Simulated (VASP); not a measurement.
# BiSb (zincblende type) (F-43m) in VASP: single point with PBE

Aim: the single point of BiSb (zincblende type) with PBE.

Program: VASP 6.6.1. These are calculated values, not measurements. Logs are shortened: lines on timing, memory, paths and dates and some standing lists are left out, and cuts for length are marked.

### Step 1. The cell of the first run

It takes space group F-43m (No. 216, cubic). The conventional cell has a = 5.622 Å, b = 5.622 Å, c = 5.622 Å, α = 90.00°, β = 90.00°, γ = 90.00°. Within 3.2 Å of Sb (site symmetry -43m) lie 4 Bi at 2.43 Å. Within 3.2 Å of Bi (site symmetry -43m) lie 4 Sb at 2.43 Å.

### Step 2. Single point, PBE

Contents of INCAR:

```
PREC = Accurate ; ENCUT = 500
EDIFF = 1E-6 ; ISMEAR = -1
SIGMA = 0.08 ; LREAL = F
LASPH = T ; NELM = 120
ALGO = Normal ; ISIF = 2
LWAVE = F ; LCHARG = T
GGA = PE ; LELF = T
LVHAR = T ; NBANDS = 17
GGA_COMPAT = F
```

Contents of KPOINTS:

```
regular mesh
0
Gamma
  13 13 13
```

Contents of POSCAR:

```
BiSb
1.0
    0.0000000000      2.8110176874      2.8110176874
    2.8110176874      0.0000000000      2.8110176874
    2.8110176874      2.8110176874      0.0000000000
Sb Bi
1 1
Direct
    0.0000000000      0.0000000000      0.0000000000
    0.2500000000      0.2500000000      0.2500000000
```

Potentials or basis: VASP PAW PBE potentials, release 64 (Sb, Bi_d).

Command:

```sh
cat potpaw_PBE.64/Sb/POTCAR potpaw_PBE.64/Bi_d/POTCAR > POTCAR
mpirun -np 1 vasp_std > vasp.out
```

OUTCAR:

```text
PREC = Accurate
   ENCUT = 500
   EDIFF = 1E-6
   ISMEAR = -1
   LREAL = F
   LASPH = T
   NELM = 120
   ISIF = 2
   GGA = PE

 ion  position               nearest neighbor table
   1  0.000  0.000  0.000-   2 2.43   2 2.43   2 2.43   2 2.43
   2  0.250  0.250  0.250-   1 2.43   1 2.43   1 2.43   1 2.43

  LATTYP: Found a face centered cubic cell.
 ALAT       =     5.6220353748

  Lattice vectors:

 A1 = (   0.0000000000,   2.8110176874,   2.8110176874)
 A2 = (   2.8110176874,   0.0000000000,   2.8110176874)
 A3 = (   2.8110176874,   2.8110176874,   0.0000000000)

Analysis of symmetry for initial positions (statically):
=====================================================================
 Subroutine PRICEL returns:
 Original cell was already a primitive cell.

 Routine SETGRP: Setting up the symmetry group for a
 face centered cubic supercell.

 Subroutine GETGRP returns: Found 24 space group operations
 (whereof 24 operations were pure point group operations)
 out of a pool of 48 trial point group operations.

The static configuration has the point symmetry T_d .

Analysis of symmetry for dynamics (positions and initial velocities):
=====================================================================
 Subroutine PRICEL returns:
 Original cell was already a primitive cell.

 Routine SETGRP: Setting up the symmetry group for a
 face centered cubic supercell.

 Subroutine GETGRP returns: Found 24 space group operations
 (whereof 24 operations were pure point group operations)
 out of a pool of 48 trial point group operations.

The dynamic configuration has the point symmetry T_d .

 Subroutine INISYM returns: Found 24 space group operations
 (whereof 24 operations are pure point group operations),
 and found     1 'primitive' translations

----------------------------------------------------------------------------------------

                                     Primitive cell

  volume of cell :      44.4243

  direct lattice vectors                    reciprocal lattice vectors
     0.000000000  2.811017687  2.811017687    -0.177871524  0.177871524  0.177871524
     2.811017687  0.000000000  2.811017687     0.177871524 -0.177871524  0.177871524
     2.811017687  2.811017687  0.000000000     0.177871524  0.177871524 -0.177871524

  length of vectors
     3.975379338  3.975379338  3.975379338     0.308082517  0.308082517  0.308082517

  position of ions in fractional coordinates (direct lattice)
     0.000000000  0.000000000  0.000000000
     0.250000000  0.250000000  0.250000000

  ion indices of the primitive-cell ions
   primitive index   ion index
                 1           1
                 2           2

----------------------------------------------------------------------------------------

 KPOINTS: regular mesh

Automatic generation of k-mesh.
 Grid dimensions read from file:
 generate k-points for:   13   13   13

 Generating k-lattice:

  Cartesian coordinates                     Fractional coordinates (reciprocal lattice)
    -0.013682425  0.013682425  0.013682425     0.076923077  0.000000000  0.000000000
     0.013682425 -0.013682425  0.013682425     0.000000000  0.076923077  0.000000000
     0.013682425  0.013682425 -0.013682425     0.000000000  0.000000000  0.076923077

  Length of vectors
     0.023698655  0.023698655  0.023698655

  Shift w.r.t. Gamma in fractional coordinates (k-lattice)
     0.000000000  0.000000000  0.000000000

 Subroutine IBZKPT returns following result:
 ===========================================

 Found     84 irreducible k-points:

 Following reciprocal coordinates:
            Coordinates               Weight
  0.000000  0.000000  0.000000      1.000000
  0.076923  0.000000  0.000000      8.000000
  0.153846  0.000000  0.000000      8.000000
  0.230769  0.000000  0.000000      8.000000
  0.307692  0.000000  0.000000      8.000000
  0.384615  0.000000  0.000000      8.000000
[... 16 lines left out ...]
  0.384615  0.153846  0.000000     24.000000
  0.461538  0.153846  0.000000     24.000000
 [... further k-points ...]
   k-points           NKPTS =     84   k-points in BZ     NKDIM =     84   number of bands    NBANDS=     17
   number of dos      NEDOS =    301   number of ions     NIONS =      2
   total plane-waves  NPLWV =  27000
   dimension x,y,z NGX =    30 NGY =   30 NGZ =   30
   dimension x,y,z NGXF=    60 NGYF=   60 NGZF=   60
   ions per type =               1   1
   NGX,Y,Z   is equivalent  to a cutoff of  12.55, 12.55, 12.55 a.u.
   NGXF,Y,Z  is equivalent  to a cutoff of  25.09, 25.09, 25.09 a.u.
 SYSTEM =  unknown system
   PREC   = accura    normal or accurate (medium, high low for compatibility)
   ISTART =      0    job   : 0-new  1-cont  2-samecut
   ICHARG =      2    charge: 1-file 2-atom 10-const
   ISPIN  =      1    spin polarized calculation?
   LNONCOLLINEAR =      F non collinear calculations
   LSORBIT =      F    spin-orbit coupling
   LASPH  =      T    aspherical Exc in radial PAW
   ENCUT  =  500.0 eV  36.75 Ry    6.06 a.u.   7.25  7.25  7.25*2*pi/ulx,y,z
   NELM   =    120;   NELMIN=  2; NELMDL= -5     # of ELM steps
   EDIFF  = 0.1E-05   stopping-criterion for ELM
   LREAL  =      F    real-space projection
   EDIFFG = 0.1E-04   stopping-criterion for IOM
   NSW    =      0    number of steps for IOM
   IBRION =     -1    ionic relax: 0-MD 1-quasi-New 2-CG
   NFREE  =      0    steps in history (QN), initial steepest desc. (CG)
   ISIF   =      2    stress and relaxation
   ISYM   =      2    0-nonsym 1-usesym 2-fastsym
   POTIM  = 0.5000    time-step for ionic-motion
   TEBEG  =    0.0;   TEEND  =   0.0 temperature during run
   PSTRESS=    0.0 pullay stress
   NELECT =      20.0000    total number of electrons
   NUPDOWN=      -1.0000    fix difference up-down
   EMIN   =  10.00;   EMAX   =-10.00  energy-range for DOS
   EFERMI =   0.00;   METHOD = LEGACY
   ISMEAR =    -1;   SIGMA  =   0.08  broadening in eV -4-tet -1-fermi 0-gaus
   EFERMI_NEDOS =   21; number of points for ismear=-14 and -15
   IALGO  =     38    algorithm
   IMIX   =      4    mixing-type and parameters
     AMIX     =   0.40;   BMIX     =  1.00
     AMIX_MAG =   1.60;   BMIX_MAG =  1.00
  volume/ion in A,a.u.               =      22.21       149.90
  Fermi-wavevector in a.u.,A,eV,Ry     =   1.254714  2.371065 21.419735  1.574306
  Thomas-Fermi vector in A             =   2.388505
   LORBIT       =      0    0 simple, 1 ext, 2 COOP (PROOUT), +10 PAW based schemes
   GGA     = PE    functional components
   LHFCALC =     F    Hartree Fock is set to
   AEXX    =    0.0000 exact exchange contribution
   IVDW    =     0    specifies the selected vdW correction
   LEPSILON=     F    determine dielectric tensor
   LRPA    =     F    only Hartree local field effects (RPA)
 non-spin polarized calculation
  energy-cutoff  :      500.00
  volume of cell :       44.42
 maximum number of plane-waves:      1143
 NGX is ok and might be reduce to    30
   NGX = 15   NGY = 15   NGZ = 15

 number of electron      20.0000004 magnetization

 Free energy of the ion-electron system (eV)
  ---------------------------------------------------
  ext. energy  EPLUGINS =         0.00000000
  ---------------------------------------------------
  free energy    TOTEN  =         0.14135959 eV

  energy without entropy =        0.16020046  energy(sigma->0) =        0.15078003

 E-fermi :  12.9698     XC(G=0): -11.2214

 val. band max:       12.9335352382   @ k =   0.0000   0.0000   0.0000
 cond. band min:      12.9823527501   @ k =   0.4615   0.3077   0.1538
 fundamental gap:      0.0488175119
 Fermi energy:        12.9698245648

 k-point     1 :       0.0000    0.0000    0.0000
  band No.  band energies     occupation
      1     -12.0878      2.00000
      2     -12.0878      2.00000
      3     -12.0878      2.00000
      4     -11.8744      2.00000
      5     -11.8744      2.00000
      6      -5.2211      2.00000
[... 9 lines left out ...]
     16      19.6414      0.00000
     17      19.6414      0.00000

 k-point     2 :       0.0769    0.0000    0.0000
  band No.  band energies     occupation
      1     -12.0909      2.00000
      2     -12.0848      2.00000
      3     -12.0848      2.00000
      4     -11.8749      2.00000
      5     -11.8749      2.00000
      6      -5.1346      2.00000
[... 9 lines left out ...]
     16      19.1471      0.00000
     17      19.3859      0.00000

 k-point     3 :       0.1538    0.0000    0.0000
  band No.  band energies     occupation
      1     -12.0993      2.00000
      2     -12.0768      2.00000
      3     -12.0768      2.00000
      4     -11.8761      2.00000
      5     -11.8761      2.00000
      6      -4.8779      2.00000
[... 9 lines left out ...]
     16      18.6610      0.00000
     17      19.2732      0.00000

 k-point     4 :       0.2308    0.0000    0.0000
  band No.  band energies     occupation
      1     -12.1113      2.00000
      2     -12.0659      2.00000
      3     -12.0659      2.00000
      4     -11.8773      2.00000
      5     -11.8773      2.00000
      6      -4.4617      2.00000
[... 9 lines left out ...]
     16      18.5756      0.00000
     17      20.6033      0.00000
[... 343 lines left out ...]
      1     -12.1369      2.00000
      2     -12.0473      2.00000
      3     -12.0436      2.00000
      4     -11.8895      2.00000
      5     -11.8718      2.00000
      6      -3.9900      2.00000
[... 9 lines left out ...]
     16      20.1755      0.00000
     17      21.5470      0.00000

 k-point    23 :       0.3846    0.1538    0.0000
  band No.  band energies     occupation
      1     -12.1447      2.00000
      2     -12.0403      2.00000
      3     -12.0347      2.00000
      4     -11.8900      2.00000
      5     -11.8724      2.00000
      6      -3.4153      2.00000
[... 9 lines left out ...]
     16      20.6668      0.00000
     17      23.0312      0.00000

 k-point    24 :       0.4615    0.1538    0.0000
  band No.  band energies     occupation
      1     -12.1493      2.00000
      2     -12.0359      2.00000
      3     -12.0298      2.00000
      4     -11.8879      2.00000
      5     -11.8739      2.00000
      6      -2.8285      2.00000
[... 9 lines left out ...]
     16      21.4569      0.00000
     17      23.1822      0.00000

 [... further k-points ...]

------------------------ aborting loop because EDIFF is reached ----------------------------------------

  FORCE on cell =-STRESS in cart. coord.  units (eV):
  Direction    XX          YY          ZZ          XY          YZ          ZX
  --------------------------------------------------------------------------------------
  -------------------------------------------------------------------------------------
  Total       27.7416273     27.7416273     27.7416273      0.0000000      0.0000000      0.0000000
  in kB     1000.5108094   1000.5108094   1000.5108094      0.0000000      0.0000000      0.0000000
  external PRESSURE =    1000.5108094 kB  Pullay stress =       0.0000000 kB

 VOLUME and BASIS-vectors are now :
 -----------------------------------------------------------------------------
  energy-cutoff  :      500.00
  volume of cell :       44.42
      direct lattice vectors                 reciprocal lattice vectors
     0.000000000  2.811017687  2.811017687    -0.177871524  0.177871524  0.177871524
     2.811017687  0.000000000  2.811017687     0.177871524 -0.177871524  0.177871524
     2.811017687  2.811017687  0.000000000     0.177871524  0.177871524 -0.177871524

 POSITION                                       TOTAL-FORCE (eV/Angst)
 -----------------------------------------------------------------------------------
      0.00000      0.00000      0.00000        -0.000000     -0.000000      0.000000
      1.40551      1.40551      1.40551         0.000000      0.000000     -0.000000
 -----------------------------------------------------------------------------------
    total drift:                               -0.000001     -0.000001     -0.000001

  FREE ENERGIE OF THE ION-ELECTRON SYSTEM (eV)
  ---------------------------------------------------
  free  energy   TOTEN  =         0.1413595925 eV

  energy  without entropy=        0.1602004578  energy(sigma->0) =        0.15078003
```

Wall time 2 min (1 thread of Intel Xeon 8481C, shared host); peak memory 0.21 GiB.

What came out:

- Free energy: 0.1414 eV
- Pressure: 100.1 GPa
- Band gap on the k mesh: zero (bands 10 and 11 overlap by 2.90 eV)

Caveat: the cell stands under pressure; spin-orbit coupling is left out, which moves the levels of the heavy elements.

The gap in the log of VASP goes by the Fermi energy; the results here count the filled bands.